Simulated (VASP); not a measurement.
Calculation: PBE GGA, VASP's PBE PAW potentials (set 64) (plane waves; VASP).

Input for VASP

INCAR:
```
! general
SYSTEM  = Dy
PREC    = Accurate
ENCUT   = 300   ! plane-wave cut-off (eV)
LREAL   = .FALSE.
LASPH   = .TRUE.

! electronic loop
EDIFF   = 1E-6
NELM    = 100
ALGO    = Normal   ! blocked Davidson
LMAXMIX = 6   ! l cut-off of mixed one-centre charges

! smearing
ISMEAR  = 0
SIGMA   = 0.272

! functional
GGA     = PE   ! PBE

! spin
ISPIN   = 2

! ions
ISIF    = 2

! output
LWAVE   = .FALSE.
LCHARG  = .FALSE.
LORBIT  = 11
```

File KPOINTS:
```
Automatic mesh
0
Gamma
2 2 1
0 0 0
```

POSCAR:
```
Dy
1.0
  3.5419530000   0.0000000000   0.0000000000
 -1.7709760000   3.0674210000   0.0000000000
  0.0000000000   0.0000000000  11.3430240000
Dy
4
Direct
  0.0000000000   0.0000000000   0.0000000000
  0.0000000000   0.0000000000   0.5000000000
  0.3333330000   0.6666670000   0.2500000000
  0.6666670000   0.3333330000   0.7500000000
```

POTCAR, in this order: Dy (PBE.64 set). Program: vasp_std. The INCAR's line for the spin-polarised start is left out here.

Output of the run:

File OSZICAR:
```
       N       E                     dE             d eps       ncg     rms          rms(c)
DAV:   1     0.699417615929E+03    0.69942E+03   -0.17623E+04   584   0.265E+03
DAV:   2     0.167174032108E+03   -0.53224E+03   -0.45173E+03   568   0.438E+02
DAV:   3     0.335453852981E+01   -0.16382E+03   -0.15435E+03   520   0.176E+02
DAV:   4    -0.265036608897E+02   -0.29858E+02   -0.28919E+02   762   0.693E+01
DAV:   5    -0.304136652832E+02   -0.39100E+01   -0.38038E+01   878   0.274E+01    0.449E+01
DAV:   6    -0.658005894765E+02   -0.35387E+02   -0.97681E+01   536   0.129E+02    0.208E+02
DAV:   7    -0.488168484718E+02    0.16984E+02   -0.92133E+00   616   0.206E+01    0.171E+02
DAV:   8    -0.691865694355E+02   -0.20370E+02   -0.14969E+01   576   0.897E+01    0.176E+02
DAV:   9    -0.391279897170E+02    0.30059E+02   -0.97380E+00   594   0.156E+01    0.118E+02
DAV:  10    -0.368728783245E+02    0.22551E+01   -0.47343E+01   558   0.419E+01    0.552E+01
DAV:  11    -0.355312483603E+02    0.13416E+01   -0.38357E+00   804   0.114E+01    0.602E+01
DAV:  12    -0.385025131379E+02   -0.29713E+01   -0.38571E+00   660   0.244E+01    0.558E+01
DAV:  13    -0.361713986726E+02    0.23311E+01   -0.30408E+00   714   0.185E+01    0.500E+01
DAV:  14    -0.348014472129E+02    0.13700E+01   -0.25942E+00   752   0.884E+00    0.355E+01
DAV:  15    -0.337867695576E+02    0.10147E+01   -0.15826E+00   694   0.107E+01    0.214E+01
DAV:  16    -0.337058759785E+02    0.80894E-01   -0.14904E+00   742   0.609E+00    0.124E+01
DAV:  17    -0.339945588932E+02   -0.28868E+00   -0.35481E-01   788   0.581E+00    0.156E+01
DAV:  18    -0.340528027216E+02   -0.58244E-01   -0.11444E-01   700   0.322E+00    0.156E+01
DAV:  19    -0.338955171365E+02    0.15729E+00   -0.49711E-01   702   0.367E+00    0.840E+00
DAV:  20    -0.338750892243E+02    0.20428E-01   -0.46803E-02   728   0.383E+00    0.780E+00
DAV:  21    -0.338676778135E+02    0.74114E-02   -0.13327E-01   704   0.209E+00    0.731E+00
DAV:  22    -0.338706821122E+02   -0.30043E-02   -0.35237E-02   798   0.199E+00    0.555E+00
DAV:  23    -0.338716133407E+02   -0.93123E-03   -0.85479E-03   792   0.101E+00    0.593E+00
DAV:  24    -0.338641998602E+02    0.74135E-02   -0.26704E-03   784   0.632E-01    0.546E+00
DAV:  25    -0.338578017124E+02    0.63981E-02   -0.67035E-03   728   0.844E-01    0.460E+00
DAV:  26    -0.338509665160E+02    0.68352E-02   -0.13948E-02   664   0.145E+00    0.346E+00
DAV:  27    -0.338500197189E+02    0.94680E-03   -0.36843E-03   744   0.774E-01    0.320E+00
DAV:  28    -0.338525315453E+02   -0.25118E-02   -0.18219E-03   744   0.754E-01    0.293E+00
DAV:  29    -0.338559271971E+02   -0.33957E-02   -0.35261E-03   768   0.748E-01    0.281E+00
DAV:  30    -0.338575295391E+02   -0.16023E-02   -0.81045E-04   720   0.308E-01    0.269E+00
DAV:  31    -0.338606460242E+02   -0.31165E-02   -0.43733E-04   816   0.233E-01    0.281E+00
DAV:  32    -0.338627158009E+02   -0.20698E-02   -0.27596E-04   728   0.210E-01    0.265E+00
DAV:  33    -0.338623133326E+02    0.40247E-03   -0.96841E-04   768   0.300E-01    0.201E+00
DAV:  34    -0.338627805711E+02   -0.46724E-03   -0.46993E-04   728   0.362E-01    0.156E+00
DAV:  35    -0.338635973574E+02   -0.81679E-03   -0.25393E-04   758   0.201E-01    0.154E+00
DAV:  36    -0.338639527492E+02   -0.35539E-03   -0.70981E-05   808   0.746E-02    0.152E+00
DAV:  37    -0.338639548686E+02   -0.21194E-05   -0.37691E-05   750   0.416E-02    0.149E+00
DAV:  38    -0.338640325183E+02   -0.77650E-04   -0.68444E-06   592   0.391E-02    0.148E+00
DAV:  39    -0.338650670368E+02   -0.10345E-02   -0.89948E-05   656   0.189E-01    0.138E+00
DAV:  40    -0.338662437402E+02   -0.11767E-02   -0.26507E-04   704   0.276E-01    0.110E+00
DAV:  41    -0.338664944603E+02   -0.25072E-03   -0.11895E-04   768   0.118E-01    0.100E+00
DAV:  42    -0.338665874221E+02   -0.92962E-04   -0.44589E-05   776   0.689E-02    0.956E-01
DAV:  43    -0.338667175023E+02   -0.13008E-03   -0.23034E-05   720   0.735E-02    0.893E-01
DAV:  44    -0.338667157174E+02    0.17849E-05   -0.14867E-05   720   0.383E-02    0.824E-01
DAV:  45    -0.338667541241E+02   -0.38407E-04   -0.19455E-05   640   0.324E-02    0.735E-01
DAV:  46    -0.338667723528E+02   -0.18229E-04   -0.90337E-06   592   0.483E-02    0.580E-01
DAV:  47    -0.338667895993E+02   -0.17247E-04   -0.20439E-05   616   0.800E-02    0.361E-01
DAV:  48    -0.338668083275E+02   -0.18728E-04   -0.13252E-05   696   0.465E-02    0.311E-01
DAV:  49    -0.338667890619E+02    0.19266E-04   -0.78175E-06   696   0.321E-02    0.259E-01
DAV:  50    -0.338667800967E+02    0.89651E-05   -0.56995E-06   488   0.233E-02    0.193E-01
DAV:  51    -0.338667661518E+02    0.13945E-04   -0.11968E-05   648   0.409E-02    0.645E-02
DAV:  52    -0.338667687807E+02   -0.26289E-05   -0.45698E-06   528   0.181E-02    0.372E-02
DAV:  53    -0.338667711311E+02   -0.23504E-05   -0.14329E-06   400   0.132E-02    0.248E-02
DAV:  54    -0.338667719502E+02   -0.81907E-06   -0.47159E-07   256   0.940E-03
   1 F= -.33866772E+02 E0= -.33476582E+02  d E =-.780379E+00  mag=    20.3020
```

File OUTCAR:
```
------------------------ aborting loop because EDIFF is reached ----------------------------------------
  FORCE on cell =-STRESS in cart. coord.  units (eV):
  Direction    XX          YY          ZZ          XY          YZ          ZX
  --------------------------------------------------------------------------------------
  Total       -6.5418965     -6.5418953      1.6575511     -0.0000011      0.0000000     -0.0000000
  in kB      -85.0490019    -85.0489865     21.5492661     -0.0000139      0.0000000     -0.0000000
  external PRESSURE =     -49.5162408 kB  Pullay stress =       0.0000000 kB
  volume of cell :      123.24
      direct lattice vectors                 reciprocal lattice vectors
     3.541953000  0.000000000  0.000000000     0.282330116  0.163003337  0.000000000
    -1.770976000  3.067421000  0.000000000     0.000000000  0.326006766  0.000000000
     0.000000000  0.000000000 11.343024000     0.000000000  0.000000000  0.088159912
 POSITION                                       TOTAL-FORCE (eV/Angst)
 -----------------------------------------------------------------------------------
      0.00000      0.00000      0.00000        -0.000000      0.000000     -0.000000
      0.00000      0.00000      5.67151        -0.000000      0.000000     -0.000000
     -0.00000      2.04495      2.83576         0.000000     -0.000000      0.000000
      1.77098      1.02247      8.50727        -0.000000      0.000000     -0.000000
 -----------------------------------------------------------------------------------
    total drift:                                0.000000     -0.000000      0.000000
  FREE ENERGIE OF THE ION-ELECTRON SYSTEM (eV)
  ---------------------------------------------------
  free  energy   TOTEN  =       -33.8667719502 eV

  energy  without entropy=      -33.0863929400  energy(sigma->0) =      -33.47658245

 total charge

# of ion       s       p       d       f       tot
--------------------------------------------------
    1        2.161   5.738   0.604   9.263  17.766
    2        2.161   5.738   0.604   9.263  17.766
    3        2.164   5.736   0.611   9.259  17.771
    4        2.164   5.736   0.611   9.259  17.771
--------------------------------------------------
tot          8.650  22.948   2.431  37.044  71.073

 magnetization (x)

# of ion       s       p       d       f       tot
--------------------------------------------------
    1        0.017  -0.033   0.165   4.608   4.756
    2        0.017  -0.033   0.165   4.608   4.756
    3        0.007  -0.021   0.124   4.613   4.724
    4        0.007  -0.021   0.124   4.613   4.724
--------------------------------------------------
tot          0.048  -0.107   0.578  18.442  18.961
```
(Selected blocks of OUTCAR.)

### OUTCAR
```
 val. band max:        2.7100129331   @ k =   0.5000   0.0000   0.0000

 cond. band min:       2.7817722877   @ k =   0.5000   0.0000   0.0000


 Fermi energy:         2.7677304196

 spin component 1

 k-point     1 :       0.0000    0.0000    0.0000
  band No.  band energies     occupation
      1     -44.2396      1.00000
      2     -44.2264      1.00000
      3     -44.1500      1.00000
      4     -44.1365      1.00000
      5     -20.5514      1.00000
      6     -20.2308      1.00000
      7     -20.1024      1.00000
      8     -19.7583      1.00000
      9     -19.7583      1.00000
     10     -19.7512      1.00000
     11     -19.7226      1.00000
     12     -19.7226      1.00000
     13     -19.6707      1.00000
     14     -19.6707      1.00000
     15     -19.6341      1.00000
     16     -19.6341      1.00000
     17      -2.3737      1.00000
     18      -0.8684      1.00000
     19      -0.8684      1.00000
     20      -0.8294      1.00000
     21      -0.8294      1.00000
     22      -0.8256      1.00000
     23      -0.8130      1.00000
     24      -0.8130      1.00000
     25      -0.8118      1.00000
     26      -0.7778      1.00000
     27      -0.7697      1.00000
     28      -0.7697      1.00000
     29      -0.7169      1.00000
     30      -0.7098      1.00000
     31      -0.7025      1.00000
     32      -0.6552      1.00000
     33      -0.6552      1.00000
     34      -0.6178      1.00000
     35      -0.6178      1.00000
     36      -0.6148      1.00000
     37      -0.6148      1.00000
     38      -0.1112      1.00000
     39      -0.1045      1.00000
     40      -0.0268      1.00000
     41      -0.0139      1.00000
     42      -0.0139      1.00000
     43      -0.0067      1.00000
     44       0.0005      1.00000
     45       0.0005      1.00000
     46       0.1341      1.00000
     47       0.1342      1.00000
     48       0.7097      1.00000
     49       3.7953      0.00000
...
```

At this cut-off the stress carries a Pulay error, which pulls relaxed volumes low.  The run starts ferromagnetic, with 5 μB on each Dy. It has neither a Hubbard U nor spin–orbit coupling: plain PBE leaves partly filled minority-spin 4f bands at the Fermi level, which is a known failure for open 4f shells, and the moments are of spin only, without dysprosium's large orbital part. The result is a metal: the lines "val. band max" and "cond. band min" only give the mesh's levels on either side of the Fermi energy, both partly filled, and not a band gap.

The structure comes from a computed database's Dy entry. It is double hcp (four layers along c), not the hcp phase that dysprosium has at ambient conditions. The cell was not relaxed at this level. The k-mesh is coarse (spacing up to 1.02 per Å, 2π included), so the numbers may not be converged in it. The run is one of a series of settings (KPOINTS 2×2×1 Γ-centred mesh against the base run), some of them coarse on purpose.
